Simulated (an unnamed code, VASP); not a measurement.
# Cross-check of H2C11 (armchair C ribbon N=11 H edges) between VASP and the unnamed code, part 2 of 3

Aim: how closely do two programs agree when they are given the same cell, functional and k mesh? Of the first pair: The structure shown is the start of the unnamed-code relaxation below; VASP solves that cell, so the two are compared at the walk's first step.

VASP 6.6.1 and the unnamed code.

So far: Set-up; the unnamed code: relaxation, PBE.

## Step 3: VASP: single point, PBE, start cell, pair 1

Level of this step: PBE; plane waves and PAW (C, H) (VASP).

The same cell, functional, mesh and smearing now go to VASP, with its own data sets.

Lines of VASP's logs that name or quote its potential files are left out.

File INCAR:

```
SYSTEM = H2C11
PREC = Accurate
ENCUT = 520
EDIFF = 1E-06
NELM = 120
ISMEAR = -1
SIGMA = 0.05
LREAL = .FALSE.
ALGO = Normal
GGA = PE
NBANDS = 64
LORBIT = 11
LWAVE = .FALSE.
LCHARG = .FALSE.
ISIF = 2
LASPH = .TRUE.
GGA_COMPAT = .FALSE.
EFERMI = MIDGAP
KPAR = 4
```

File POSCAR:

```
H2C11
1.0
   21.1510000000      0.0000000000      0.0000000000
    0.0000000000      7.0000000000      0.0000000000
    0.0000000000      0.0000000000      4.2600000000
C H
22 4
Direct
    0.2092912865      0.5000000000      0.0000000000
    0.3255747719      0.5000000000      0.0000000000
    0.4418582573      0.5000000000      0.0000000000
    0.5581417427      0.5000000000      0.0000000000
    0.6744252281      0.5000000000      0.0000000000
    0.7907087135      0.5000000000      0.0000000000
    0.2092912865      0.5000000000      0.3333333333
    0.3255747719      0.5000000000      0.3333333333
    0.4418582573      0.5000000000      0.3333333333
    0.5581417427      0.5000000000      0.3333333333
    0.6744252281      0.5000000000      0.3333333333
    0.7907087135      0.5000000000      0.3333333333
    0.2674330292      0.5000000000      0.5000000000
    0.3837165146      0.5000000000      0.5000000000
    0.5000000000      0.5000000000      0.5000000000
    0.6162834854      0.5000000000      0.5000000000
    0.7325669708      0.5000000000      0.5000000000
    0.2674330292      0.5000000000      0.8333333333
    0.3837165146      0.5000000000      0.8333333333
    0.5000000000      0.5000000000      0.8333333333
    0.6162834854      0.5000000000      0.8333333333
    0.7325669708      0.5000000000      0.8333333333
    0.1654802137      0.5000000000      0.4589201878
    0.8345197863      0.5000000000      0.4589201878
    0.1654802137      0.5000000000      0.8744131455
    0.8345197863      0.5000000000      0.8744131455
```

File KPOINTS:

```
Automatic mesh
0
Gamma
1 1 19
0 0 0
```

PAW data sets: C and H (PBE family, release 64).

The run is started by

```console
$ mpirun -np 4 vasp_std
```

Numbers of over 12 decimals in the logs are rounded to 6 here.

Output:

```text
[banner, memory and clock lines left out]
running    4 mpi-ranks, on    1 nodes
 distrk:  each k-point on    1 cores,    4 groups
 distr:  one band on    1 cores,    1 groups

 POSCAR found type information on POSCAR C H
 POSCAR found :  2 types and      26 ions
|                                                                             |
|               ----> ADVICE to this user running VASP <----                  |
|                                                                             |
|     You have a (more or less) 'large supercell' and for larger cells it     |
|     might be more efficient to use real-space projection operators.         |
|     Therefore, try LREAL= Auto in the INCAR file.                           |
|     Mind: For very accurate calculation, you might also keep the            |
|     reciprocal projection scheme (i.e. LREAL=.FALSE.).                      |
|                                                                             |

 LDA part: xc-table for (Slater+PW92), standard interpolation
 POSCAR, INCAR and KPOINTS ok, starting setup
 FFT: planning ... GRIDC
 FFT: planning ... GRID_SOFT
 FFT: planning ... GRID
 WAVECAR not read
 entering main loop
       N       E                     dE             d eps       ncg     rms          rms(c)
DAV:   1     0.705249675995E+03    0.70525E+03   -0.37796E+04  1304   0.115E+03
DAV:   2    -0.120441087508E+03   -0.82569E+03   -0.79146E+03  1856   0.274E+02
DAV:   3    -0.229414434108E+03   -0.10897E+03   -0.10839E+03  1536   0.104E+02
DAV:   4    -0.232634590814E+03   -0.32202E+01   -0.32115E+01  1608   0.218E+01
DAV:   5    -0.232733274205E+03   -0.98683E-01   -0.98600E-01  1824   0.333E+00    0.222E+01
DAV:   6    -0.220572835986E+03    0.12160E+02   -0.12771E+01  1496   0.111E+01    0.128E+01
DAV:   7    -0.216062632313E+03    0.45102E+01   -0.13970E+01  1480   0.116E+01    0.373E+00
DAV:   8    -0.215964430354E+03    0.98202E-01   -0.50232E-01  1608   0.256E+00    0.729E-01
DAV:   9    -0.215945536528E+03    0.18894E-01   -0.38532E-02  1536   0.912E-01    0.353E-01
DAV:  10    -0.215948486907E+03   -0.29504E-02   -0.20275E-02  1488   0.509E-01    0.175E-01
DAV:  11    -0.215952916051E+03   -0.44291E-02   -0.43049E-03  1512   0.262E-01    0.123E-01
DAV:  12    -0.215959559621E+03   -0.66436E-02   -0.68475E-03  1384   0.232E-01    0.450E-02
DAV:  13    -0.215960801146E+03   -0.12415E-02   -0.26636E-04  1552   0.735E-02    0.287E-02
DAV:  14    -0.215962849586E+03   -0.20484E-02   -0.15873E-04  1520   0.573E-02    0.177E-02
DAV:  15    -0.215964677408E+03   -0.18278E-02   -0.13188E-04  1432   0.377E-02    0.119E-02
DAV:  16    -0.215965259753E+03   -0.58234E-03   -0.39123E-05  1480   0.202E-02    0.675E-03
DAV:  17    -0.215965611167E+03   -0.35141E-03   -0.42144E-05  1424   0.194E-02    0.335E-03
DAV:  18    -0.215965683790E+03   -0.72624E-04   -0.54556E-06  1304   0.882E-03    0.130E-03
DAV:  19    -0.215965698110E+03   -0.14320E-04   -0.11038E-06   992   0.392E-03    0.905E-04
DAV:  20    -0.215965702545E+03   -0.44342E-05   -0.37369E-07  1032   0.231E-03    0.383E-04
DAV:  21    -0.215965705523E+03   -0.29782E-05   -0.27377E-07  1016   0.145E-03    0.304E-04
DAV:  22    -0.215965706236E+03   -0.71310E-06   -0.62310E-08   896   0.792E-04
   1 F= -.21596571E+03 E0= -.21596350E+03  d E =-.440736E-02
```

Parts of OUTCAR (step 3):

```text
ion  position               nearest neighbor table
   1  0.209  0.500  0.000-  25 1.07  18 1.42   7 1.42
   2  0.326  0.500  0.000-  18 1.42  19 1.42   8 1.42
   3  0.442  0.500  0.000-  19 1.42  20 1.42   9 1.42
   4  0.558  0.500  0.000-  21 1.42  20 1.42  10 1.42
   5  0.674  0.500  0.000-  21 1.42  22 1.42  11 1.42
   6  0.791  0.500  0.000-  26 1.07  22 1.42  12 1.42
   7  0.209  0.500  0.333-  23 1.07  13 1.42   1 1.42
   8  0.326  0.500  0.333-  13 1.42  14 1.42   2 1.42
   9  0.442  0.500  0.333-  14 1.42  15 1.42   3 1.42
  10  0.558  0.500  0.333-  16 1.42  15 1.42   4 1.42
  11  0.674  0.500  0.333-  16 1.42  17 1.42   5 1.42
  12  0.791  0.500  0.333-  24 1.07  17 1.42   6 1.42
  13  0.267  0.500  0.500-   7 1.42   8 1.42  18 1.42
  14  0.384  0.500  0.500-   9 1.42   8 1.42  19 1.42
  15  0.500  0.500  0.500-   9 1.42  10 1.42  20 1.42
  16  0.616  0.500  0.500-  10 1.42  11 1.42  21 1.42
  17  0.733  0.500  0.500-  11 1.42  12 1.42  22 1.42
  18  0.267  0.500  0.833-   1 1.42   2 1.42  13 1.42
  19  0.384  0.500  0.833-   3 1.42   2 1.42  14 1.42
  20  0.500  0.500  0.833-   3 1.42   4 1.42  15 1.42
  21  0.616  0.500  0.833-   4 1.42   5 1.42  16 1.42
  22  0.733  0.500  0.833-   5 1.42   6 1.42  17 1.42
  23  0.165  0.500  0.459-   7 1.07
  24  0.835  0.500  0.459-  12 1.07
  25  0.165  0.500  0.874-   1 1.07
  26  0.835  0.500  0.874-   6 1.07

  LATTYP: Found a simple orthorhombic cell.
 ALAT       =     4.2600000000
 B/A-ratio  =     1.6431924883
 C/A-ratio  =     4.9650234742

 Subroutine GETGRP returns: Found  8 space group operations
 (whereof  4 operations were pure point group operations)

The static configuration has the point symmetry C_2v.
 The point group associated with its full space group is D_2h.

 Found     10 irreducible k-points:

   k-points           NKPTS =     10   k-points in BZ     NKDIM =     10   number of bands    NBANDS=     64

   dimension x,y,z NGX =   160 NGY =   54 NGZ =   32
   dimension x,y,z NGXF=   320 NGYF=  108 NGZF=   64

   ENCUT  =  520.0 eV  38.22 Ry    6.18 a.u.  39.33 13.02  7.92*2*pi/ulx,y,z

   NELECT =      92.0000    total number of electrons

 k-points in reciprocal lattice and weights: Automatic mesh
   0.00000000  0.00000000  0.00000000       0.053
   0.00000000  0.00000000  0.05263158       0.105
   0.00000000  0.00000000  0.10526316       0.105
   0.00000000  0.00000000  0.15789474       0.105
   0.00000000  0.00000000  0.21052632       0.105
   0.00000000  0.00000000  0.26315789       0.105
   0.00000000  0.00000000  0.31578947       0.105
   0.00000000  0.00000000  0.36842105       0.105
   0.00000000  0.00000000  0.42105263       0.105
   0.00000000  0.00000000  0.47368421       0.105

 average (electrostatic) potential at core
       1 -56.2940       2 -56.5380       3 -56.5524       4 -56.5524       5 -56.5380
       6 -56.2940       7 -56.2940       8 -56.5380       9 -56.5524      10 -56.5524
      11 -56.5380      12 -56.2940      13 -56.5053      14 -56.5480      15 -56.5535
      16 -56.5480      17 -56.5053      18 -56.5053      19 -56.5480      20 -56.5535
      21 -56.5480      22 -56.5053      23 -39.9568      24 -39.9568      25 -39.9567
      26 -39.9567

 E-fermi :  -1.1342

 k-point     1 :       0.0000    0.0000    0.0000
  band No.  band energies     occupation
    ...
     42      -3.3314      2.00000
     43      -2.8509      2.00000
     44      -2.5109      2.00000
     45      -2.0815      2.00000
     46      -1.2228      1.70931
     47      -1.0456      0.29053
     48      -0.2423      0.00000
     49       0.2401      0.00000
     50       0.3134      0.00000
     51       0.5213      0.00000
    ...

 k-point     2 :       0.0000    0.0000    0.0526
  band No.  band energies     occupation
    ...
     42      -3.4397      2.00000
     43      -2.9688      2.00000
     44      -2.5284      2.00000
     45      -2.2332      2.00000
     46      -1.5590      1.99959
     47      -0.7184      0.00049
     48      -0.0859      0.00000
     49       0.2378      0.00000
     50       0.4481      0.00000
     51       0.6535      0.00000
    ...

 k-point     3 :       0.0000    0.0000    0.1053
  band No.  band energies     occupation
    ...
     42      -3.7270      2.00000
     43      -3.2738      2.00000
     44      -2.5965      2.00000
     45      -2.5746      2.00000
     46      -1.9756      2.00000
     47      -0.3272      0.00000
     48       0.2321      0.00000
     49       0.2870      0.00000
     50       0.8031      0.00000
     51       1.0116      0.00000
    ...

  Total        3.7284326      0.3609921      4.8570208      0.0000000      0.0000000      0.0000000
  in kB        9.4710546      0.9170009     12.3379215      0.0000000      0.0000000      0.0000000
  external PRESSURE =       7.5753257 kB  Pullay stress =       0.0000000 kB

  energy-cutoff  :      520.00
  volume of cell :      630.72
      direct lattice vectors                 reciprocal lattice vectors
    21.151000000  0.000000000  0.000000000     0.047279088  0.000000000  0.000000000
     0.000000000  7.000000000  0.000000000     0.000000000  0.142857143  0.000000000
     0.000000000  0.000000000  4.260000000     0.000000000  0.000000000  0.234741784

 POSITION                                       TOTAL-FORCE (eV/Angst)
 -----------------------------------------------------------------------------------
      4.42672      3.50000      0.00000         0.904013     -0.000000      2.396394
      6.88623      3.50000      0.00000        -0.262011     -0.000000      0.007591
      9.34574      3.50000      0.00000         0.006666     -0.000000     -0.001731
     11.80526      3.50000      0.00000        -0.006666     -0.000000     -0.001731
     14.26477      3.50000      0.00000         0.262011     -0.000000      0.007591
     16.72428      3.50000      0.00000        -0.904013     -0.000000      2.396394
      4.42672      3.50000      1.42000         0.904013     -0.000000     -2.396394
      6.88623      3.50000      1.42000        -0.262011      0.000000     -0.007591
      9.34574      3.50000      1.42000         0.006666     -0.000000      0.001731
     11.80526      3.50000      1.42000        -0.006666     -0.000000      0.001731
     14.26477      3.50000      1.42000         0.262011      0.000000     -0.007591
     16.72428      3.50000      1.42000        -0.904013     -0.000000     -2.396394
      5.65648      3.50000      2.13000        -0.408647     -0.000000     -0.539921
      8.11599      3.50000      2.13000         0.111973     -0.000000      0.196129
     10.57550      3.50000      2.13000        -0.000000     -0.000000     -0.007469
     13.03501      3.50000      2.13000        -0.111973     -0.000000      0.196129
     15.49452      3.50000      2.13000         0.408647      0.000000     -0.539921
      5.65648      3.50000      3.55000        -0.408647     -0.000000      0.539921
      8.11599      3.50000      3.55000         0.111973     -0.000000     -0.196129
     10.57550      3.50000      3.55000        -0.000000     -0.000000      0.007469
     13.03501      3.50000      3.55000        -0.111973     -0.000000     -0.196129
     15.49452      3.50000      3.55000         0.408647     -0.000000      0.539921
      3.50007      3.50000      1.95500        -0.544340     -0.000000      0.077029
     17.65093      3.50000      1.95500         0.544340     -0.000000      0.077029
      3.50007      3.50000      3.72500        -0.544340      0.000000     -0.077029
     17.65093      3.50000      3.72500         0.544340     -0.000000     -0.077029
 -----------------------------------------------------------------------------------
    total drift:                               -0.000000      0.000000      0.000106

  FREE ENERGIE OF THE ION-ELECTRON SYSTEM (eV)
  ---------------------------------------------------
  free  energy   TOTEN  =      -215.9657062359 eV

  energy  without entropy=     -215.9612988804  energy(sigma->0) =     -215.96350256

 total charge
# of ion       s       p       d       tot
------------------------------------------
    1        0.864   1.755   0.000   2.619
    2        0.865   1.794   0.000   2.659
    3        0.865   1.794   0.000   2.659
    4        0.865   1.794   0.000   2.659
    5        0.865   1.794   0.000   2.659
    6        0.864   1.755   0.000   2.619
    7        0.864   1.755   0.000   2.619
    8        0.865   1.794   0.000   2.659
    9        0.865   1.794   0.000   2.659
   10        0.865   1.794   0.000   2.659
   11        0.865   1.794   0.000   2.659
   12        0.864   1.755   0.000   2.619
   13        0.865   1.789   0.000   2.654
   14        0.865   1.795   0.000   2.659
   15        0.865   1.794   0.000   2.659
   16        0.865   1.795   0.000   2.659
   17        0.865   1.789   0.000   2.654
   18        0.865   1.789   0.000   2.654
   19        0.865   1.795   0.000   2.659
   20        0.865   1.794   0.000   2.659
   21        0.865   1.795   0.000   2.659
   22        0.865   1.789   0.000   2.654
   23        0.666   0.051   0.000   0.717
   24        0.666   0.051   0.000   0.717
   25        0.666   0.051   0.000   0.717
   26        0.666   0.051   0.000   0.717
--------------------------------------------------
tot         21.684  39.502   0.000  61.186

[... 3 further parts left out ...]
```

## Step 4: Side by side

Known differences besides the potentials themselves: the cutoff is 420 eV in the unnamed code and 520 eV in VASP. Total energies have different zeros and are not compared.

Forces on 7 of the 26 atoms, those with the largest forces and the largest differences (eV/Å; atoms numbered as in POSCAR):

| atom | unnamed code x, y, z | VASP x, y, z |
| --- | --- | --- |
| C1 | 0.930, 0.000, 2.412 | 0.904, 0.000, 2.396 |
| C6 | -0.930, 0.000, 2.412 | -0.904, 0.000, 2.396 |
| C7 | 0.930, 0.000, -2.412 | 0.904, 0.000, -2.396 |
| C12 | -0.930, 0.000, -2.412 | -0.904, 0.000, -2.396 |
| C13 | -0.410, 0.000, -0.542 | -0.409, 0.000, -0.540 |
| C18 | -0.410, 0.000, 0.542 | -0.409, 0.000, 0.540 |
| C22 | 0.410, 0.000, 0.542 | 0.409, 0.000, 0.540 |

The forces differ by 7.7 meV/Å r.m.s., which is 1.2 % of the r.m.s. force of 0.618 eV/Å (both taken over all components).

[end of part 2 of 3]

[Lines on the potential files, build, host, timing and source positions are cut from VASP's logs without a mark.]

[Logs are printed without paths, hosts, clocks, repeated set-up lines and the standing remarks that a program may print on its own settings, such as how far it seeks lower states.]

[Hosts, paths, dates, database ids (printed as entryN), source tags and the programs' standing remarks are cut or masked in the printed files.]

[VASP runs that did not converge can be left out without a line of their own.]
